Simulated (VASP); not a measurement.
**NbTe2: single point with PBE+D3(BJ)**

NbTe2, a slab with vacuum:

```xyz
3
Lattice="3.6316 0.0000 0.0000 -1.8158 3.1451 0.0000 0.0000 0.0000 32.0000" Properties=species:S:1:pos:R:3 pbc="T T T"
Nb    0.0000    0.0000   16.0000
Te    0.0000    2.0967   17.8567
Te    0.0000    2.0967   14.1433
```

The cell was built by a generator and needn't be a form met in nature.

```json
{"Program": "VASP 6.6.1", "Task": "single point", "Functional": "PBE", "Dispersion": "D3(BJ)", "Potentials or basis": "VASP PAW PBE potentials, release 64 (Nb_sv, Te)", "Cutoff": "520 eV", "k mesh": "15 × 15 × 1", "Occupations": "gaussian, width 0.1 eV", "Spin": "no spin polarisation", "Dipole correction": "yes", "Further INCAR settings": "ALGO = Fast; EDIFF = 1e-07; NBANDS = 20"}
```

| Quantity | Value |
| --- | --- |
| Largest force | 0.007 eV/Å |
| Band gap on the k mesh | none (metal or under the smearing width) |
| Dispersion energy per atom | -0.389 eV |

Forces on the atoms (eV/Å):
```
Nb   0.000  0.000  0.000
Te   0.000  0.000 -0.007
Te   0.000  0.000  0.007
```

Levels at points of the mesh, in eV from the Fermi level:
| k point | band 9 | band 10 | band 11 | band 12 | band 13 | band 14 | band 15 | band 16 |
| --- | --- | --- | --- | --- | --- | --- | --- | --- |
| (0.00, 0.00, 0.00) | -1.22 | -1.22 | -0.35 | -0.35 | 0.14 | 3.10 | 3.10 | 3.35 |

Run time: 7.3 min on 1 thread of Intel(R) Xeon(R) Platinum 8488C (Sapphire Rapids) (shared host), peak memory 0.56 GiB.

The run has no spin-orbit coupling, so splittings on Te are missing.
